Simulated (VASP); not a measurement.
# Co3Ni5BRu15 in VASP: a series of runs, part 2 of 2

VASP 6.6.1. Earlier steps stand in the parts before.

### 4 Single point, PBE

Input file INCAR:

```
PREC     = Accurate       # precision mode
ENCUT    = 520            # plane-wave cutoff, eV
EDIFF    = 1E-6           # SCF threshold, eV
ISMEAR   = -1             # smearing method
SIGMA    = 0.05           # smearing width, eV
LREAL    = Auto         
LASPH    = T              # aspherical terms in the spheres
NELM     = 80             # most SCF steps
ALGO     = Normal         # electronic algorithm
ISIF     = 2              # what is computed and relaxed
LWAVE    = F              # write WAVECAR
LCHARG   = T              # write CHGCAR
GGA      = PE             # functional
LELF     = T              # ELF
LVHAR    = T            
NBANDS   = 163            # bands
ISYM     = 0
```

Input file KPOINTS:

```
Automatic mesh
0
Gamma
  1 1 1
  0.25 0.25 0.25
```

Input file POSCAR:

```
Co3Ni5BRu15
1.0
    6.6433420000      0.4249620000      0.2441070000
    0.4249620000      7.1034400000     -0.0231330000
    0.2441070000     -0.0231330000      6.5337520000
Ru Ni Co B
15 5 3 1
Direct
    0.3703620979      0.4229537325      1.0010063449
    0.6346187722      0.3816731243      0.2725111635
    0.8650719069      0.6659642585      0.2785129652
    0.7069218959      0.2572398260      0.8851689115
    0.6518725230     -0.0040013746      0.1832242470
    0.3043187584      0.1241817580      0.3939210361
    0.8855657277      0.8609441069      0.8432797001
    0.1242539605      0.1240153741      0.7730938649
    0.8274217967      0.1234612863      0.5041136513
    0.0389884008      0.3129607506      0.1520124087
   -0.0199327818      0.5246654057      0.8658433648
    0.5977623402      0.6787380883      1.0190016818
    0.6661534154      0.5647394080      0.6184838979
    0.5125187910     -0.0133258876      0.7179080730
    0.3945855443      0.3536112826      0.6247953697
    0.2843654151      0.6980485808      0.7404014369
    0.9798805981      0.3884361652      0.5372416922
    0.0111496533      1.0092349370      0.1772359776
    0.2151353216      0.7368445389      0.1031127883
    0.0881544320      0.8475368160      0.4988632803
    0.3302985873      0.0585166416      0.0543293453
    0.2503933994      0.5113549227      0.3427005482
    0.4610048226      0.7666327425      0.3991795236
    0.7747974404      0.8331961053      0.5442446923
```

Potentials or basis: VASP PAW PBE potentials, release 64 (Ru_pv, Ni, Co, B).

The run is started by

```
> cat potpaw_PBE.64/Ru_pv/POTCAR potpaw_PBE.64/Ni/POTCAR potpaw_PBE.64/Co/POTCAR potpaw_PBE.64/B/POTCAR > POTCAR
> mpirun -np 1 vasp_std > vasp.out
```

OUTCAR:

```text
PREC = Accurate
   ENCUT = 520
   EDIFF = 1E-6
   ISMEAR = -1
   LREAL = Auto
   LASPH = T
   NELM = 80
   ISIF = 2
   GGA = PE
   ISYM = 0

 ion  position               nearest neighbor table
   1  0.370  0.423  0.001-  22 2.37  19 2.41   4 2.47  15 2.50  12 2.51  10 2.56   2 2.58  16 2.64
                            21 2.66  11 2.82   8 3.26  13 3.31
   2  0.635  0.382  0.273-   1 2.58  22 2.62  13 2.64   9 2.66   4 2.67   3 2.69  12 2.69  15 2.73
                            10 2.73   5 2.79  23 2.93  17 2.98   6 3.09
   3  0.865  0.666  0.279-  24 2.11  12 2.54  20 2.59  19 2.63  13 2.65  17 2.68   2 2.69   5 2.69
                            22 2.73  10 2.73  23 2.75  18 2.80  11 2.89   7 3.17
   4  0.707  0.257  0.885-   1 2.47   2 2.67   9 2.69  14 2.72   5 2.74  11 2.79  13 2.80  15 2.81
                             8 2.87   7 2.93  10 2.98  17 3.03  12 3.10  21 3.16
   5  0.652  0.996  0.183-  21 2.35  18 2.40  23 2.56  12 2.57   6 2.66   9 2.68   3 2.69   7 2.72
                             4 2.74  24 2.77   2 2.79  14 3.25
   6  0.304  0.124  0.394-  21 2.26  15 2.38  23 2.63  20 2.64   5 2.66   8 2.67  10 2.70  18 2.70
                            14 2.74  22 2.76  17 2.79   2 3.09   9 3.21
   7  0.886  0.861  0.843-  24 2.16  11 2.41  20 2.53   8 2.62  12 2.64  18 2.65   5 2.72  14 2.72
                            16 2.80   9 2.92   4 2.93  19 2.93  13 3.13   3 3.17
   8  0.124  0.124  0.773-  21 2.39  17 2.58   7 2.62  14 2.65   6 2.67  20 2.70  15 2.71   9 2.74
                            10 2.80  18 2.85   4 2.87  11 2.94  16 3.09   1 3.26
   9  0.827  0.123  0.504-  24 2.15  17 2.27  20 2.45  18 2.47   2 2.66   5 2.68   4 2.69  14 2.72
[... 16 lines left out ...]
                            15 2.84   2 2.98   4 3.03
  18  0.011  0.009  0.177-  10 2.20  19 2.25  21 2.29   5 2.40  20 2.46   9 2.47   7 2.65   6 2.70
                             3 2.80   8 2.85
  19  0.215  0.737  0.103-  22 2.25  18 2.25  16 2.39   1 2.41  21 2.52  12 2.55   3 2.63  23 2.65
                            20 2.74  11 2.84   7 2.93
  20  0.088  0.848  0.499-  24 2.10  16 2.30   9 2.45  18 2.46  23 2.52   7 2.53   3 2.59   6 2.64
                            22 2.67   8 2.70  19 2.74
  21  0.330  0.059  0.054-   6 2.26  18 2.29   5 2.35   8 2.39  14 2.45  19 2.52  10 2.53   1 2.66
                            12 3.05   4 3.16
  22  0.250  0.511  0.343-  19 2.25  15 2.37   1 2.37  17 2.39  23 2.47  10 2.50   2 2.62  20 2.67
                             3 2.73   6 2.76  16 2.95
  23  0.461  0.767  0.399-  13 2.41  24 2.45  22 2.47  20 2.52  16 2.52   5 2.56  12 2.63   6 2.63
[... 154 lines left out ...]
 maximum number of plane-waves:      8262
 NGX is ok and might be reduce to    50
   NGX = 25   NGY = 27   NGZ = 25

 number of electron     290.0000012 magnetization

 Free energy of the ion-electron system (eV)
  ---------------------------------------------------
  ext. energy  EPLUGINS =         0.00000000
  ---------------------------------------------------
  free energy    TOTEN  =      -185.07837669 eV

  energy without entropy =     -184.81215934  energy(sigma->0) =     -184.94526802

 E-fermi :  11.3827     XC(G=0): -13.6105

 val. band max:       11.3590158335   @ k =   0.2500   0.2500   0.2500
 cond. band min:      11.4129560741   @ k =   0.2500   0.2500   0.2500
 fundamental gap:      0.0539402406
 Fermi energy:        11.3827251550

 k-point     1 :       0.2500    0.2500    0.2500
  band No.  band energies     occupation
      1     -32.3909      2.00000
      2     -32.2876      2.00000
      3     -32.1507      2.00000
      4     -32.0802      2.00000
      5     -32.0397      2.00000
      6     -32.0000      2.00000
[... 149 lines left out ...]
    156      11.9903      0.00001
    157      12.0313      0.00000
 [bands above 157 left out]

------------------------ aborting loop because EDIFF is reached ----------------------------------------

  FORCE on cell =-STRESS in cart. coord.  units (eV):
  Direction    XX          YY          ZZ          XY          YZ          ZX
  --------------------------------------------------------------------------------------
  -------------------------------------------------------------------------------------
  Total        4.5532263      7.5741941     14.3238837      3.4780187      3.3519125     -2.7586737
  in kB       23.7841570     39.5644342     74.8220002     18.1677208     17.5089942    -14.4101619
  external PRESSURE =      46.0568638 kB  Pullay stress =       0.0000000 kB

 VOLUME and BASIS-vectors are now :
 -----------------------------------------------------------------------------
  energy-cutoff  :      520.00
  volume of cell :      306.72
      direct lattice vectors                 reciprocal lattice vectors
     6.643342000  0.424962000  0.244107000     0.151315808 -0.009070956 -0.005685414
     0.424962000  7.103440000 -0.023133000    -0.009070956  0.141322264  0.000839256
     0.244107000 -0.023133000  6.533752000    -0.005685414  0.000839256  0.153266800

 POSITION                                       TOTAL-FORCE (eV/Angst)
 -----------------------------------------------------------------------------------
      2.64043      3.16179      0.08720        -0.805816     -0.649426     -0.743691
      4.44471      2.97458      1.92661        -0.821029     -0.152720      0.468468
      6.09796      5.09182      2.01550        -0.042019     -0.338765     -0.191283
      5.02172      2.10723      5.95009        -0.005152     -0.215830      0.121852
      4.79860      7.34780      1.33323         0.352525      0.297607      0.615494
      2.17062      1.00233      2.64520        -0.053763     -0.721179      0.856580
[... 16 lines left out ...]
      3.48584      5.63240      2.70294        -0.356619      0.255780     -1.000967
      5.63417      6.23523      3.72582        -0.344852      0.064996     -0.258795
 -----------------------------------------------------------------------------------
    total drift:                               -0.005936      0.004172      0.004598

  FREE ENERGIE OF THE ION-ELECTRON SYSTEM (eV)
  ---------------------------------------------------
  free  energy   TOTEN  =      -185.0783766938 eV

  energy  without entropy=     -184.8121593375  energy(sigma->0) =     -184.94526802
```

stdout:

```text
POSCAR found type information on POSCAR RuNiCoB
 POSCAR found :  4 types and      24 ions
 scaLAPACK will be used
 LDA part: xc-table for (Slater+PW92), standard interpolation
 POSCAR, INCAR and KPOINTS ok, starting setup
 FFT: planning ... GRIDC
 FFT: planning ... GRID_SOFT
 FFT: planning ... GRID
 WAVECAR not read
 entering main loop
```

Wall time 3.7 min (1 thread of Intel Xeon Platinum 8488C (Sapphire Rapids), shared host); peak memory 0.38 GiB.

What came out:

```yaml
Free_energy: -185.0784 eV
Pressure: 4.6 GPa
Largest_force: 2.289 eV/Å
```

Forces on the atoms (eV/Å):
```
Ru  -0.806 -0.649 -0.744
Ru  -0.821 -0.153  0.468
Ru  -0.042 -0.339 -0.191
Ru  -0.005 -0.216  0.122
Ru   0.353  0.298  0.615
Ru  -0.054 -0.721  0.857
Ru  -0.522  0.664 -0.068
Ru  -0.049 -0.108 -0.378
Ru  -1.510 -1.100  0.111
Ru  -0.538  1.089  0.216
Ru   0.767 -0.188  0.163
Ru   0.486 -0.192  0.030
Ru   0.826  1.559  1.205
Ru   0.080 -0.139 -0.395
Ru   0.367 -0.409  0.969
Ni   0.391 -0.088  0.208
Ni   2.001  0.839 -0.730
Ni  -0.639 -1.420  0.064
Ni  -0.049  0.770 -0.239
Ni   0.641 -0.291 -0.858
Co   0.227  0.362 -1.288
Co  -0.401  0.111  1.122
Co  -0.357  0.256 -1.001
B   -0.345  0.065 -0.259
```

Caveat: the k points lie up to 0.96 Å⁻¹ apart; the atoms stand as in a frame of molecular dynamics. Spin polarisation is off, so any magnetic state and its effect on volume and gap are missing.

### 5 Summary

| cell | smearing | pressure (GPa) | largest force (eV/Å) |
| --- | --- | --- | --- |
| as given, atomic positions A | fermi-dirac 0.2077 eV | 15.4 | 5.76 |
| as given, atomic positions B | fermi-dirac 0.05 eV | 6.1 | 3.10 |
| as given, atomic positions C | fermi-dirac 0.05 eV | 4.6 | 2.29 |

Alike in all rows: task single point; level PBE; potentials or basis VASP PAW PBE potentials, release 64 (Ru_pv, Ni, Co, B); no spin polarisation; k mesh 1 × 1 × 1, shifted; cutoff (eV) 520.

Caveats: all runs use coarse meshes; the atoms stand as in a frame of molecular dynamics.

Absolute energies hang on the potentials; compare differences alone.
